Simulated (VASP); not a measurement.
# AlFe3: structure and properties in VASP, part 2 of 8

Wanted: the relaxed cell of AlFe3 and its properties. The start is a computed cell from the Materials Project.

VASP 6.6.1, plane waves and PAW; the level of theory is named at each step.

So far, moment of the cell, from the last line of the log (μB): step 2 (magnetic order: ferromagnetic) 6.00.

**4. Magnetic order: antiferromagnetic, q = (0, 0, 1/2)**

This step: PBEsol, spin-polarised from an antiferromagnetic start; plane waves and PAW (Al, Fe) (VASP 6.6.1).

System of this step: AlFe3. It takes space group Fm-3m (No. 225, cubic). The conventional cell has a = 5.774 Å, b = 5.774 Å, c = 5.774 Å, α = 90.00°, β = 90.00°, γ = 90.00°. Nearest to Al lie 8 Fe at 2.50 Å. Nearest to Fe lie 8 Fe at 2.50 Å. Fe has 4 Fe at 2.50 Å and 4 Al at 2.50 Å nearest. Farther neighbours are not listed.

Next, a pattern with opposite moments, which needs a doubled cell; q is given in the reciprocal vectors of the primitive cell.

Input file INCAR:

```
SYSTEM = AlFe3
PREC = Accurate
ENCUT = 400
EDIFF = 1E-06
NELM = 100
ISMEAR = 1
SIGMA = 0.2
LREAL = .FALSE.
ALGO = Normal
GGA = PS
NBANDS = 39
ISPIN = 2
MAGMOM = 0 0 3 -3 3 -3 3 -3
LASPH = .TRUE.
LMAXMIX = 4
LORBIT = 11
LWAVE = .FALSE.
LCHARG = .FALSE.
KPAR = 8
ISIF = 2
```

Input file POSCAR:

```
AlFe3
1.0
    0.0000000000      2.8871421494      2.8871421494
    2.8871421494      0.0000000000      2.8871421494
    5.7742842988      5.7742842988      0.0000000000
Al Fe
2 6
Direct
    0.0000000000      0.0000000000      0.0000000000
    0.0000000000      0.0000000000      0.5000000000
    0.5000000000      0.5000000000      0.2500000000
    0.5000000000      0.5000000000      0.7500000000
    0.2500000000      0.2500000000      0.1250000000
    0.2500000000      0.2500000000      0.6250000000
    0.7500000000      0.7500000000      0.3750000000
    0.7500000000      0.7500000000      0.8750000000
```

Input file KPOINTS:

```
Automatic mesh
0
Gamma
7 7 7
0 0 0
```

Potentials, in the order of the species: Al and Fe (PBE family, release 64).

Started as:

```
mpirun -np 8 vasp_std
```

The log of the run:

```text
[banner, memory and clock lines left out]
running    8 mpi-ranks, on    1 nodes
 distrk:  each k-point on    1 cores,    8 groups
 distr:  one band on    1 cores,    1 groups

 POSCAR found type information on POSCAR AlFe
 POSCAR found :  2 types and       8 ions
 [... a notice as in an earlier step ...]

 [... a notice as in an earlier step ...]

 LDA part: xc-table for (Slater+PW92), standard interpolation
 POSCAR, INCAR and KPOINTS ok, starting setup
 FFT: planning ... GRIDC
 FFT: planning ... GRID_SOFT
 FFT: planning ... GRID
 WAVECAR not read
 entering main loop
       N       E                     dE             d eps       ncg     rms          rms(c)
DAV:   1     0.362091654912E+03    0.36209E+03   -0.18181E+04  6864   0.131E+03
DAV:   2    -0.415584061731E+02   -0.40365E+03   -0.38578E+03  6864   0.340E+02
DAV:   3    -0.709296555224E+02   -0.29371E+02   -0.25812E+02  8205   0.117E+02
DAV:   4    -0.723467068583E+02   -0.14171E+01   -0.13834E+01  8136   0.288E+01
DAV:   5    -0.723912467337E+02   -0.44540E-01   -0.44501E-01 10285   0.390E+00    0.316E+01
DAV:   6    -0.670861688378E+02    0.53051E+01   -0.13817E+02  9380   0.127E+02    0.289E+01
DAV:   7    -0.670056766988E+02    0.80492E-01   -0.34780E+01  8937   0.108E+02    0.338E+01
DAV:   8    -0.634541101314E+02    0.35516E+01   -0.31671E+01  8517   0.810E+01    0.137E+01
DAV:   9    -0.627341864442E+02    0.71992E+00   -0.41309E+00  9042   0.333E+01    0.479E+00
DAV:  10    -0.627659579175E+02   -0.31771E-01   -0.61782E-01  7793   0.908E+00    0.309E+00
DAV:  11    -0.627439065926E+02    0.22051E-01   -0.23107E-01 10794   0.615E+00    0.135E+00
DAV:  12    -0.627470399876E+02   -0.31334E-02   -0.36733E-02 10155   0.192E+00    0.669E-01
DAV:  13    -0.627472209139E+02   -0.18093E-03   -0.15381E-02  9646   0.141E+00    0.327E-01
DAV:  14    -0.627465800007E+02    0.64091E-03   -0.44204E-03  9805   0.677E-01    0.167E-01
DAV:  15    -0.627466104492E+02   -0.30448E-04   -0.85687E-04  8150   0.454E-01    0.106E-01
DAV:  16    -0.627465970368E+02    0.13412E-04   -0.70540E-05  9754   0.811E-02    0.501E-02
DAV:  17    -0.627465921109E+02    0.49259E-05   -0.29534E-05 10476   0.627E-02    0.207E-02
DAV:  18    -0.627465925846E+02   -0.47372E-06   -0.72993E-06  8369   0.326E-02
   1 F= -.62746593E+02 E0= -.62746905E+02  d E =0.937417E-03  mag=     0.0000
```

It took 61 s on 8 MPI ranks of AMD EPYC 7R43, shared host; peak memory 2.6 GiB.

Parts of OUTCAR (step 4):

```text
  LATTYP: Found a trigonal (rhomboedric) cell.
 ALAT       =     7.0720250809
 COS(alpha) =     0.8333333333

 Subroutine GETGRP returns: Found 12 space group operations
 (whereof 12 operations were pure point group operations)

The static configuration has the point symmetry D_3d.

 Found     44 irreducible k-points:

   k-points           NKPTS =     44   k-points in BZ     NKDIM =     44   number of bands    NBANDS=     39

   dimension x,y,z NGX =    28 NGY =   28 NGZ =   54
   dimension x,y,z NGXF=    56 NGYF=   56 NGZF=  108

   ENCUT  =  400.0 eV  29.40 Ry    5.42 a.u.   6.66  6.66 13.32*2*pi/ulx,y,z

   NELECT =      54.0000    total number of electrons

 E-fermi :   6.6520

 spin component 1
 k-point     1 :       0.0000    0.0000    0.0000
  band No.  band energies     occupation
    ...
     22       5.5799      1.00000
     23       5.6840      1.00000
     24       6.2838      1.01290
     25       6.2838      1.01291
     26       6.5902      0.74813
     27       7.2768     -0.00005
     28       7.2769     -0.00005
     29       7.3143     -0.00001
     30       7.3144     -0.00001
     31       7.4291     -0.00000
    ...

 k-point     2 :       0.1429    0.0000    0.0000
  band No.  band energies     occupation
    ...
     22       5.6091      1.00000
     23       5.8487      1.00000
     24       6.2431      1.00691
     25       6.2730      1.01106
     26       6.4496      1.02632
     27       7.0556     -0.00754
     28       7.1636     -0.00089
     29       7.2869     -0.00003
     30       7.3354     -0.00001
     31       7.4716     -0.00000
    ...

 k-point     3 :       0.2857    0.0000    0.0000
  band No.  band energies     occupation
    ...
     22       5.6341      1.00000
     23       5.8108      1.00000
     24       5.9976      1.00002
     25       6.2556      1.00847
     26       6.4543      1.02387
     27       6.7002      0.30244
     28       6.8902     -0.03527
     29       7.0530     -0.00787
     30       7.2468     -0.00011
     31       7.4645     -0.00000
    ...

 k-point     4 :       0.4286    0.0000    0.0000
  band No.  band energies     occupation
    ...
     24       5.9288      1.00000
     25       6.1790      1.00207
     26       6.2976      1.01553
     27       6.3759      1.03246
     28       6.5633      0.83760
     29       6.7843      0.05436
     30       6.7894      0.04479
     31       7.5137     -0.00000
     32       7.6077     -0.00000
     33       7.7852     -0.00000
    ...

  Total       -7.4222706     -7.4222706     -7.4222706      0.8593799     -0.8593799     -0.8593799
  in kB     -123.5329682   -123.5329682   -123.5329682     14.3031371    -14.3031371    -14.3031371
  external PRESSURE =    -123.5329682 kB  Pullay stress =       0.0000000 kB

  energy-cutoff  :      400.00
  volume of cell :       96.26
      direct lattice vectors                 reciprocal lattice vectors
     0.000000000  2.887142149  2.887142149    -0.173181636  0.173181636  0.173181636
     2.887142149  0.000000000  2.887142149     0.173181636 -0.173181636  0.173181636
     5.774284299  5.774284299  0.000000000     0.086590818  0.086590818 -0.086590818

 POSITION                                       TOTAL-FORCE (eV/Angst)
 -----------------------------------------------------------------------------------
      0.00000      0.00000      0.00000         0.000000      0.000000     -0.000000
      2.88714      2.88714      0.00000         0.000000      0.000000     -0.000000
      2.88714      2.88714      2.88714        -0.000000      0.000000     -0.000000
      5.77428      5.77428      2.88714         0.000000      0.000000     -0.000000
      1.44357      1.44357      1.44357        -0.016397     -0.016397      0.016397
      4.33071      4.33071      1.44357        -0.016397     -0.016397      0.016397
      4.33071      4.33071      4.33071         0.016397      0.016397     -0.016397
      7.21786      7.21786      4.33071         0.016397      0.016397     -0.016397
 -----------------------------------------------------------------------------------
    total drift:                                0.000000      0.000000      0.000000

  FREE ENERGIE OF THE ION-ELECTRON SYSTEM (eV)
  ---------------------------------------------------
  free  energy   TOTEN  =       -62.7465925846 eV

  energy  without entropy=      -62.7475300012  energy(sigma->0) =      -62.74690506

 total charge
# of ion       s       p       d       tot
------------------------------------------
    1        0.406   0.425   0.000   0.831
    2        0.406   0.425   0.000   0.831
    3        0.475   0.526   6.168   7.169
    4        0.475   0.526   6.168   7.169
    5        0.443   0.509   6.329   7.280
    6        0.443   0.509   6.329   7.280
    7        0.443   0.509   6.329   7.280
    8        0.443   0.509   6.329   7.280
--------------------------------------------------
tot          3.535   3.936  37.650  45.121

 magnetization (x)
# of ion       s       p       d       tot
------------------------------------------
    1        0.000   0.000   0.000   0.000
    2        0.000   0.000   0.000   0.000
    3        0.009  -0.006   2.403   2.407
    4       -0.009   0.006  -2.403  -2.407
    5        0.009   0.014   1.592   1.614
    6       -0.009  -0.014  -1.592  -1.614
    7        0.009   0.014   1.592   1.614
    8       -0.009  -0.014  -1.592  -1.614
--------------------------------------------------
tot          0.000  -0.000  -0.000  -0.000

[... 6 further parts left out ...]
```

At this level the cell is under a tension of 12.4 GPa, so at these settings it is away from equilibrium.

Numbers from this step:

| Property | Result |
| --- | --- |
| SCF cycles | 18 |
| electrons | 54 |
| bands | 39 |
| irreducible k-points | 44 |
| symmetry operations | 12 |
| free energy (TOTEN) | -62.7466 eV |
| energy at zero smearing | -62.7469 eV |
| Fermi energy | 6.652 eV |
| pressure | -12.35 GPa |

Spin moment in the PAW sphere by atom:

```
atom  spin moment in the PAW sphere (μB)
 Al1                                0.00
 Al2                                0.00
 Fe3                                2.41
 Fe4                               -2.41
 Fe5                                1.61
 Fe6                               -1.61
 Fe7                                1.61
 Fe8                               -1.61
```

The energy lies +44.1 meV an atom from the first pattern. The run ends antiferromagnetic with a largest moment of 2.41 μB, and the mesh shows no gap.

**5. Magnetic order: antiferromagnetic, q = (1/2, 1/2, 0)**

Next, a pattern with opposite moments, which needs a doubled cell; q is given in the reciprocal vectors of the primitive cell.

INCAR is that of step 4.

Input file POSCAR:

```
AlFe3
1.0
    0.0000000000      5.7742842988      5.7742842988
    2.8871421494      2.8871421494      5.7742842988
    2.8871421494      2.8871421494      0.0000000000
Al Fe
2 6
Direct
    0.0000000000      0.0000000000      0.0000000000
    0.5000000000      0.0000000000      0.0000000000
    0.0000000000      0.5000000000      0.5000000000
    0.5000000000      0.5000000000      0.5000000000
    0.0000000000      0.2500000000      0.2500000000
    0.5000000000      0.2500000000      0.2500000000
    0.0000000000      0.7500000000      0.7500000000
    0.5000000000      0.7500000000      0.7500000000
```

KPOINTS is that of step 4.

Started as:

```
mpirun -np 8 vasp_std
```

The log of the run:

```text
[... set-up lines as in an earlier step ...]
 entering main loop
       N       E                     dE             d eps       ncg     rms          rms(c)
DAV:   1     0.359457861696E+03    0.35946E+03   -0.18125E+04  9992   0.131E+03
DAV:   2    -0.419658938711E+02   -0.40142E+03   -0.38399E+03  9984   0.340E+02
DAV:   3    -0.712715992884E+02   -0.29306E+02   -0.25754E+02 11838   0.117E+02
DAV:   4    -0.726470702428E+02   -0.13755E+01   -0.13444E+01 11701   0.284E+01
DAV:   5    -0.726916640601E+02   -0.44594E-01   -0.44552E-01 15124   0.392E+00    0.322E+01
DAV:   6    -0.699687172326E+02    0.27229E+01   -0.15068E+02 13354   0.137E+02    0.464E+01
DAV:   7    -0.796330526877E+02   -0.96643E+01   -0.87151E+01 13281   0.177E+02    0.614E+01
DAV:   8    -0.617172062052E+02    0.17916E+02   -0.73427E+01 13428   0.893E+01    0.103E+01
DAV:   9    -0.620464339883E+02   -0.32923E+00   -0.61043E+00 11561   0.273E+01    0.777E+00
DAV:  10    -0.621124581798E+02   -0.66024E-01   -0.61150E-01 11335   0.116E+01    0.548E+00
DAV:  11    -0.621762612502E+02   -0.63803E-01   -0.21481E-01 16036   0.529E+00    0.413E+00
DAV:  12    -0.622572859311E+02   -0.81025E-01   -0.19935E-01 18548   0.660E+00    0.276E+00
DAV:  13    -0.622659656691E+02   -0.86797E-02   -0.88474E-02 18467   0.500E+00    0.149E+00
DAV:  14    -0.622648704900E+02    0.10952E-02   -0.41334E-02 16010   0.296E+00    0.731E-01
DAV:  15    -0.622687642914E+02   -0.38938E-02   -0.25760E-02 16896   0.200E+00    0.424E-01
DAV:  16    -0.622717368782E+02   -0.29726E-02   -0.15774E-02 17223   0.137E+00    0.321E-01
DAV:  17    -0.622732840741E+02   -0.15472E-02   -0.65147E-03 16163   0.817E-01    0.300E-01
DAV:  18    -0.622748652325E+02   -0.15812E-02   -0.12082E-02 18333   0.144E+00    0.197E-01
DAV:  19    -0.622765885343E+02   -0.17233E-02   -0.39219E-02 17594   0.247E+00    0.106E-01
DAV:  20    -0.622773369074E+02   -0.74837E-03   -0.96759E-03 16010   0.995E-01    0.114E-01
DAV:  21    -0.622775804689E+02   -0.24356E-03   -0.19166E-03 15924   0.483E-01    0.996E-02
DAV:  22    -0.622777608499E+02   -0.18038E-03   -0.31037E-03 18622   0.612E-01    0.594E-02
DAV:  23    -0.622778534419E+02   -0.92592E-04   -0.12637E-03 16518   0.371E-01    0.354E-02
DAV:  24    -0.622779017663E+02   -0.48324E-04   -0.16285E-03 17634   0.485E-01    0.169E-02
DAV:  25    -0.622779264404E+02   -0.24674E-04   -0.34566E-04 15740   0.177E-01    0.121E-02
DAV:  26    -0.622779334510E+02   -0.70106E-05   -0.34222E-04 18783   0.209E-01    0.104E-02
DAV:  27    -0.622779373910E+02   -0.39401E-05   -0.48836E-05 14701   0.608E-02    0.422E-03
DAV:  28    -0.622779377433E+02   -0.35225E-06   -0.17209E-05 10609   0.416E-02    0.259E-03
DAV:  29    -0.622779381867E+02   -0.44340E-06   -0.38762E-06  9589   0.246E-02
   1 F= -.62277938E+02 E0= -.62272585E+02  d E =-.160595E-01  mag=     0.0000
```

Wall time 3.5 min (8 MPI ranks); peak memory 3.6 GiB.

Parts of OUTCAR (step 5):

```text
   k-points           NKPTS =     64   k-points in BZ     NKDIM =     64   number of bands    NBANDS=     39

   ENCUT  =  400.0 eV  29.40 Ry    5.42 a.u.  13.32 11.53  6.66*2*pi/ulx,y,z

   NELECT =      54.0000    total number of electrons

 E-fermi :   6.6379

 spin component 1
 k-point     1 :       0.0000    0.0000    0.0000
  band No.  band energies     occupation
    ...
     22       5.9700      1.00001
     23       6.4015      1.03516
     24       6.4564      1.01265
     25       6.5116      0.93360
     26       6.5859      0.71194
     27       6.6890      0.29120
     28       6.8431     -0.02762
     29       6.8682     -0.03454
     30       7.0240     -0.00993
     31       7.1101     -0.00210
    ...

 k-point     2 :       0.1429    0.0000    0.0000
  band No.  band energies     occupation
    ...
     22       5.7945      1.00000
     23       6.2001      1.00414
     24       6.3565      1.03152
     25       6.3580      1.03179
     26       6.5192      0.91715
     27       6.6561      0.42334
     28       6.8382     -0.02530
     29       6.9498     -0.02494
     30       7.0905     -0.00313
     31       7.2000     -0.00026
    ...

  Total       -9.9888104     -9.9888104     -9.3357017     -1.0108464      0.0000000      0.0000000
  in kB     -166.2493131   -166.2493131   -155.3792623    -16.8240776      0.0000000      0.0000000
  external PRESSURE =    -162.6259628 kB  Pullay stress =       0.0000000 kB

 POSITION                                       TOTAL-FORCE (eV/Angst)
 -----------------------------------------------------------------------------------
      0.00000      0.00000      0.00000        -0.000000      0.000000      0.000000
      0.00000      2.88714      2.88714        -0.000000      0.000000      0.000000
      2.88714      2.88714      2.88714        -0.000000     -0.000000      0.000000
      2.88714      5.77428      5.77428         0.000000      0.000000      0.000000
      1.44357      1.44357      1.44357        -0.000000     -0.000000     -0.071941
      1.44357      4.33071      4.33071        -0.000000     -0.000000     -0.071941
      4.33071      4.33071      4.33071         0.000000      0.000000      0.071941
      4.33071      7.21786      7.21786         0.000000      0.000000      0.071941
 -----------------------------------------------------------------------------------
    total drift:                                0.000000      0.000000      0.000000

  FREE ENERGIE OF THE ION-ELECTRON SYSTEM (eV)
  ---------------------------------------------------
  free  energy   TOTEN  =       -62.2779381867 eV

  energy  without entropy=      -62.2618786383  energy(sigma->0) =      -62.27258500

 magnetization (x)
# of ion       s       p       d       tot
------------------------------------------
    1       -0.004   0.007   0.000   0.003
    2        0.004  -0.007   0.000  -0.003
    3        0.016   0.020   2.431   2.468
    4       -0.016  -0.020  -2.431  -2.468
    5        0.006   0.010   0.748   0.765
    6       -0.006  -0.010  -0.748  -0.765
    7        0.006   0.010   0.748   0.765
    8       -0.006  -0.010  -0.748  -0.765
--------------------------------------------------
tot          0.000   0.000  -0.000  -0.000

[... 15 further parts left out ...]
```

At this level the cell is under a tension of 16.3 GPa, so at these settings it is away from equilibrium.

This step gave:

* SCF cycles: 29
* irreducible k-points: 64
* symmetry operations: 8
* free energy (TOTEN): -62.2779 eV
* energy at zero smearing: -62.2726 eV
* Fermi energy: 6.638 eV
* pressure: -16.26 GPa

Spin moment in the PAW sphere by atom:

```
atom  spin moment in the PAW sphere (μB)
 Al1                                0.00
 Al2                                0.00
 Fe3                                2.47
 Fe4                               -2.47
 Fe5                                0.77
 Fe6                               -0.77
 Fe7                                0.77
 Fe8                               -0.77
```

Force by atom:

```
atom  x (eV/Å)  y (eV/Å)  z (eV/Å)    size
 Al1    0.0000    0.0000    0.0000  0.0000
 Al2    0.0000    0.0000    0.0000  0.0000
 Fe3    0.0000    0.0000    0.0000  0.0000
 Fe4    0.0000    0.0000    0.0000  0.0000
 Fe5    0.0000    0.0000   -0.0719  0.0719
 Fe6    0.0000    0.0000   -0.0719  0.0719
 Fe7    0.0000    0.0000    0.0719  0.0719
 Fe8    0.0000    0.0000    0.0719  0.0719
```

The energy lies +103.4 meV an atom from the first pattern. The run ends antiferromagnetic with a largest moment of 2.47 μB, and the mesh shows no gap.

**6. The orders side by side**

This step: collinear orders at PBEsol; plane waves and PAW (VASP 6.6.1).

Derived from the runs above.

Patterns, by row:

```
                               start  atoms  energy less that of the first (meV/atom)  largest site moment (μB)          end state
                       ferromagnetic      4                                         0                      2.38      ferromagnetic
  antiferromagnetic, q = (0, 0, 1/2)      8                                      44.1                      2.41  antiferromagnetic
antiferromagnetic, q = (1/2, 1/2, 0)      8                                     103.4                      2.47  antiferromagnetic
```

The session goes on in the lowest magnetic state found: ferromagnetic. The next one lies 44.1 meV an atom higher.

(Continued in part 3 of 8.)

[Lines on the potential files, build, host, timing and source positions are cut from VASP's logs without a mark.]

[Logs are printed without paths, hosts, clocks, repeated set-up lines and the standing remarks that a program may print on its own settings, such as how far it seeks lower states.]

[Hosts, paths, dates, database ids (printed as entryN), source tags and the programs' standing remarks are cut or masked in the printed files.]

[A measured line is paired with the nearest computed mode of its activity, which favours agreement.]

[In band tables of VASP the shares of atoms and orbitals are scaled to a sum of 1 inside the atoms' spheres.]
